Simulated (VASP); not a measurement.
# ZrSc2F (P6/mmm) in VASP: single point with PBE

Aim: the single point of ZrSc2F with PBE.

Program: VASP 6.6.1. These are calculated values, not measurements. Logs are shortened: lines on timing, memory, paths and dates and some standing lists are left out, and cuts for length are marked.

## (1) The cell of the first run

It takes space group P6/mmm (No. 191, hexagonal). The conventional cell has a = 4.439 Å, b = 4.439 Å, c = 4.174 Å, α = 90.00°, β = 90.00°, γ = 120.00°. Zr (site symmetry 6/mmm) is surrounded by 2 F at 2.09 Å. Around Sc (site symmetry -6m2) lie 3 Sc at 2.56 Å and 3 Zr at 2.56 Å. F (site symmetry 6/mmm) is surrounded by 2 Zr at 2.09 Å.

The cell was built by a generator and needn't be a form met in nature.

## (2) Single point, PBE (random cell by space group and Wyckoff sites (P6/mmm, No. 191))

Input file INCAR:

```
PREC = Accurate
ENCUT = 520
EDIFF = 1E-6
ISMEAR = 0
SIGMA = 0.1
LREAL = F
LASPH = T
NELM = 100
ALGO = Normal
ISIF = 2
LWAVE = F
LCHARG = F
GGA = PE
NBANDS = 28
```

Input file KPOINTS:

```
regular mesh
0
Gamma
  6 6 4
```

Input file POSCAR:

```
ZrSc2F
1.0
    4.4386908700      0.0000000000      0.0000000000
   -2.2193454300      3.8440190500      0.0000000000
    0.0000000000      0.0000000000      4.1741876000
Zr Sc F
1 2 1
Direct
    0.0000000000      0.0000000000      0.5000000000
    0.3333333300      0.6666666700      0.5000000000
    0.6666666700      0.3333333300      0.5000000000
    0.0000000000      0.0000000000      0.0000000000
```

Potentials or basis: VASP PAW PBE potentials, release 64 (Zr_sv, Sc_sv, F).

Launch:

```
> cat potpaw_PBE.64/Zr_sv/POTCAR potpaw_PBE.64/Sc_sv/POTCAR potpaw_PBE.64/F/POTCAR > POTCAR
> mpirun -np 1 vasp_std > vasp.out
```

OUTCAR:

```text
PREC = Accurate
   ENCUT = 520
   EDIFF = 1E-6
   ISMEAR = 0
   LREAL = F
   LASPH = T
   NELM = 100
   ISIF = 2
   GGA = PE

 ion  position               nearest neighbor table
   1  0.000  0.000  0.500-   4 2.09   4 2.09   2 2.56   3 2.56   2 2.56   3 2.56   3 2.56   2 2.56

   2  0.333  0.667  0.500-   3 2.56   1 2.56   3 2.56   1 2.56   1 2.56   3 2.56
   3  0.667  0.333  0.500-   2 2.56   1 2.56   2 2.56   1 2.56   1 2.56   2 2.56
   4  0.000  0.000  0.000-   1 2.09   1 2.09

  LATTYP: Found a hexagonal cell.
 ALAT       =     4.4386908700
 C/A-ratio  =     0.9404096213

  Lattice vectors:

 A1 = (   4.4386908700,   0.0000000000,   0.0000000000)
 A2 = (  -2.2193454300,   3.8440190500,   0.0000000000)
 A3 = (   0.0000000000,   0.0000000000,   4.1741876000)

Analysis of symmetry for initial positions (statically):
=====================================================================
 Subroutine PRICEL returns:
 Original cell was already a primitive cell.

 Routine SETGRP: Setting up the symmetry group for a
 hexagonal supercell.

 Subroutine GETGRP returns: Found 24 space group operations
 (whereof 24 operations were pure point group operations)
 out of a pool of 24 trial point group operations.

The static configuration has the point symmetry D_6h.

Analysis of symmetry for dynamics (positions and initial velocities):
=====================================================================
 Subroutine PRICEL returns:
 Original cell was already a primitive cell.

 Routine SETGRP: Setting up the symmetry group for a
 hexagonal supercell.

 Subroutine GETGRP returns: Found 24 space group operations
 (whereof 24 operations were pure point group operations)
 out of a pool of 24 trial point group operations.

The dynamic configuration has the point symmetry D_6h.

 Subroutine INISYM returns: Found 24 space group operations
 (whereof 24 operations are pure point group operations),
 and found     1 'primitive' translations

----------------------------------------------------------------------------------------

                                     Primitive cell

  volume of cell :      71.2217

  direct lattice vectors                    reciprocal lattice vectors
     4.438690870  0.000000000  0.000000000     0.225291652  0.130072196  0.000000000
    -2.219345430  3.844019050  0.000000000     0.000000000  0.260144392  0.000000000
     0.000000000  0.000000000  4.174187600     0.000000000  0.000000000  0.239567575

  length of vectors
     4.438690870  4.438690865  4.174187600     0.260144392  0.260144392  0.239567575

  position of ions in fractional coordinates (direct lattice)
     0.000000000  0.000000000  0.500000000
     0.333333330  0.666666670  0.500000000
     0.666666670  0.333333330  0.500000000
     0.000000000  0.000000000  0.000000000

  ion indices of the primitive-cell ions
   primitive index   ion index
                 1           1
                 2           2
                 3           3
                 4           4

----------------------------------------------------------------------------------------

 KPOINTS: regular mesh

Automatic generation of k-mesh.
 Grid dimensions read from file:
 generate k-points for:    6    6    4

 Generating k-lattice:

  Cartesian coordinates                     Fractional coordinates (reciprocal lattice)
     0.037548609  0.021678699  0.000000000     0.166666667  0.000000000  0.000000000
     0.000000000  0.043357399  0.000000000     0.000000000  0.166666667  0.000000000
     0.000000000  0.000000000  0.059891894     0.000000000  0.000000000  0.250000000

  Length of vectors
     0.043357399  0.043357399  0.059891894

  Shift w.r.t. Gamma in fractional coordinates (k-lattice)
     0.000000000  0.000000000  0.000000000

 Subroutine IBZKPT returns following result:
 ===========================================

 Found     21 irreducible k-points:

 Following reciprocal coordinates:
            Coordinates               Weight
  0.000000  0.000000  0.000000      1.000000
  0.166667  0.000000  0.000000      6.000000
  0.333333 -0.000000  0.000000      6.000000
  0.500000 -0.000000  0.000000      3.000000
  0.166667  0.166667  0.000000      6.000000
  0.333333  0.166667  0.000000     12.000000
[... 13 lines left out ...]
  0.333333  0.166667  0.500000     12.000000
  0.333333  0.333333  0.500000      2.000000
   k-points           NKPTS =     21   k-points in BZ     NKDIM =     21   number of bands    NBANDS=     28
   number of dos      NEDOS =    301   number of ions     NIONS =      4
   total plane-waves  NPLWV =  41472
   dimension x,y,z NGX =    36 NGY =   36 NGZ =   32
   dimension x,y,z NGXF=    72 NGYF=   72 NGZF=   64
   ions per type =               1   2   1
   NGX,Y,Z   is equivalent  to a cutoff of  13.48, 13.48, 12.74 a.u.
   NGXF,Y,Z  is equivalent  to a cutoff of  26.97, 26.97, 25.49 a.u.
 SYSTEM =  unknown system
   PREC   = accura    normal or accurate (medium, high low for compatibility)
   ISTART =      0    job   : 0-new  1-cont  2-samecut
   ICHARG =      2    charge: 1-file 2-atom 10-const
   ISPIN  =      1    spin polarized calculation?
   LNONCOLLINEAR =      F non collinear calculations
   LSORBIT =      F    spin-orbit coupling
   LASPH  =      T    aspherical Exc in radial PAW
   ENCUT  =  520.0 eV  38.22 Ry    6.18 a.u.   8.25  8.25  7.76*2*pi/ulx,y,z
   NELM   =    100;   NELMIN=  2; NELMDL= -5     # of ELM steps
   EDIFF  = 0.1E-05   stopping-criterion for ELM
   LREAL  =      F    real-space projection
   EDIFFG = 0.1E-04   stopping-criterion for IOM
   NSW    =      0    number of steps for IOM
   IBRION =     -1    ionic relax: 0-MD 1-quasi-New 2-CG
   NFREE  =      0    steps in history (QN), initial steepest desc. (CG)
   ISIF   =      2    stress and relaxation
   ISYM   =      2    0-nonsym 1-usesym 2-fastsym
   POTIM  = 0.5000    time-step for ionic-motion
   TEBEG  =    0.0;   TEEND  =   0.0 temperature during run
   PSTRESS=    0.0 pullay stress
   NELECT =      41.0000    total number of electrons
   NUPDOWN=      -1.0000    fix difference up-down
   EMIN   =  10.00;   EMAX   =-10.00  energy-range for DOS
   EFERMI =   0.00;   METHOD = LEGACY
   ISMEAR =     0;   SIGMA  =   0.10  broadening in eV -4-tet -1-fermi 0-gaus
   EFERMI_NEDOS =   21; number of points for ismear=-14 and -15
   IALGO  =     38    algorithm
   IMIX   =      4    mixing-type and parameters
     AMIX     =   0.40;   BMIX     =  1.00
     AMIX_MAG =   1.60;   BMIX_MAG =  1.00
  volume/ion in A,a.u.               =      17.81       120.16
  Fermi-wavevector in a.u.,A,eV,Ry     =   1.361858  2.573539 25.234162  1.854659
  Thomas-Fermi vector in A             =   2.488398
   LORBIT       =      0    0 simple, 1 ext, 2 COOP (PROOUT), +10 PAW based schemes
   GGA     = PE    functional components
   LHFCALC =     F    Hartree Fock is set to
   AEXX    =    0.0000 exact exchange contribution
   IVDW    =     0    specifies the selected vdW correction
   LEPSILON=     F    determine dielectric tensor
   LRPA    =     F    only Hartree local field effects (RPA)
 non-spin polarized calculation
 Gauss-broadening in eV      SIGMA  =   0.10
  energy-cutoff  :      520.00
  volume of cell :       71.22
 maximum number of plane-waves:      1938
 NGX is ok and might be reduce to    36
   NGX = 17   NGY = 17   NGZ = 15

 number of electron      41.0000008 magnetization

 Free energy of the ion-electron system (eV)
  ---------------------------------------------------
  ext. energy  EPLUGINS =         0.00000000
  ---------------------------------------------------
  free energy    TOTEN  =       -19.55624566 eV

  energy without entropy =      -19.51760019  energy(sigma->0) =      -19.53692293

 E-fermi :   5.9072     XC(G=0): -10.4061

 val. band max:        5.8969276855   @ k =   0.1667   0.0000   0.2500
 cond. band min:       5.9107001045   @ k =   0.3333   0.3333   0.5000
 fundamental gap:      0.0137724190
 Fermi energy:         5.9072411162

 k-point     1 :       0.0000    0.0000    0.0000
  band No.  band energies     occupation
      1     -42.7801      2.00000
      2     -42.1181      2.00000
      3     -41.7234      2.00000
      4     -21.8659      2.00000
      5     -21.8659      2.00000
      6     -21.5966      2.00000
[... 20 lines left out ...]
     27       8.2464      0.00000
     28       8.2464      0.00000

 k-point     2 :       0.1667    0.0000    0.0000
  band No.  band energies     occupation
      1     -42.7236      2.00000
      2     -42.1466      2.00000
      3     -41.7598      2.00000
      4     -22.1815      2.00000
      5     -22.0606      2.00000
      6     -21.3108      2.00000
[... 20 lines left out ...]
     27       8.6489      0.00000
     28       8.9556      0.00000

 k-point     3 :       0.3333   -0.0000    0.0000
  band No.  band energies     occupation
      1     -42.5760      2.00000
      2     -42.2277      2.00000
      3     -41.8433      2.00000
      4     -22.4634      2.00000
      5     -21.9444      2.00000
      6     -21.2124      2.00000
[... 20 lines left out ...]
     27       9.3241      0.00000
     28       9.8107      0.00000

 k-point     4 :       0.5000   -0.0000    0.0000
  band No.  band energies     occupation
      1     -42.4350      2.00000
      2     -42.3296      2.00000
      3     -41.8909      2.00000
      4     -22.5638      2.00000
      5     -21.5621      2.00000
      6     -21.2927      2.00000
[... 485 lines left out ...]
     27       9.3064      0.00000
     28       9.3499      0.00000

 k-point    20 :       0.3333    0.1667    0.5000
  band No.  band energies     occupation
      1     -42.4629      2.00000
      2     -42.2879      2.00000
      3     -41.8964      2.00000
      4     -22.3633      2.00000
      5     -21.8895      2.00000
      6     -21.6875      2.00000
[... 20 lines left out ...]
     27      10.0348      0.00000
     28      10.3850      0.00000

 k-point    21 :       0.3333    0.3333    0.5000
  band No.  band energies     occupation
      1     -42.3557      2.00000
      2     -42.3557      2.00000
      3     -41.9404      2.00000
      4     -21.9795      2.00000
      5     -21.8532      2.00000
      6     -21.8532      2.00000
[... 20 lines left out ...]
     27       9.8806      0.00000
     28      10.6457      0.00000

------------------------ aborting loop because EDIFF is reached ----------------------------------------

  FORCE on cell =-STRESS in cart. coord.  units (eV):
  Direction    XX          YY          ZZ          XY          YZ          ZX
  --------------------------------------------------------------------------------------
  -------------------------------------------------------------------------------------
  Total       19.1088832     19.1088832      4.5011682      0.0000000      0.0000000      0.0000000
  in kB      429.8663932    429.8663925    101.2566210      0.0000006      0.0000000      0.0000000
  external PRESSURE =     320.3298022 kB  Pullay stress =       0.0000000 kB

 VOLUME and BASIS-vectors are now :
 -----------------------------------------------------------------------------
  energy-cutoff  :      520.00
  volume of cell :       71.22
      direct lattice vectors                 reciprocal lattice vectors
     4.438690870  0.000000000  0.000000000     0.225291652  0.130072196  0.000000000
    -2.219345430  3.844019050  0.000000000     0.000000000  0.260144392  0.000000000
     0.000000000  0.000000000  4.174187600     0.000000000  0.000000000  0.239567575

 POSITION                                       TOTAL-FORCE (eV/Angst)
 -----------------------------------------------------------------------------------
      0.00000      0.00000      2.08709        -0.000000      0.000000     -0.000000
     -0.00000      2.56268      2.08709         0.000000     -0.000000     -0.000000
      2.21935      1.28134      2.08709        -0.000000      0.000000      0.000000
      0.00000      0.00000      0.00000        -0.000000      0.000000     -0.000000
 -----------------------------------------------------------------------------------
    total drift:                               -0.000000      0.000000      0.000000

  FREE ENERGIE OF THE ION-ELECTRON SYSTEM (eV)
  ---------------------------------------------------
  free  energy   TOTEN  =       -19.5562456614 eV

  energy  without entropy=      -19.5176001946  energy(sigma->0) =      -19.53692293
```

Run time: 27 s. Hardware: 1 thread of AMD EPYC 9R45 (Zen 5), shared host; peak memory 0.18 GiB.

Results:

```
Free energy            : -19.5562 eV
Pressure               : 32.0 GPa
Band gap on the k mesh : none (metal or under the smearing width)
```

Stress tensor (GPa, compression positive):
```
42.99  0.00  0.00
 0.00 42.99  0.00
 0.00  0.00 10.13
```

Caveat: the k mesh is coarse (spacing up to 0.38 Å⁻¹), so the values aren't converged; the pressure on the cell as given is tens of GPa; an odd number of electrons without spin polarisation forces a metal; a magnetic or distorted state may lie lower.
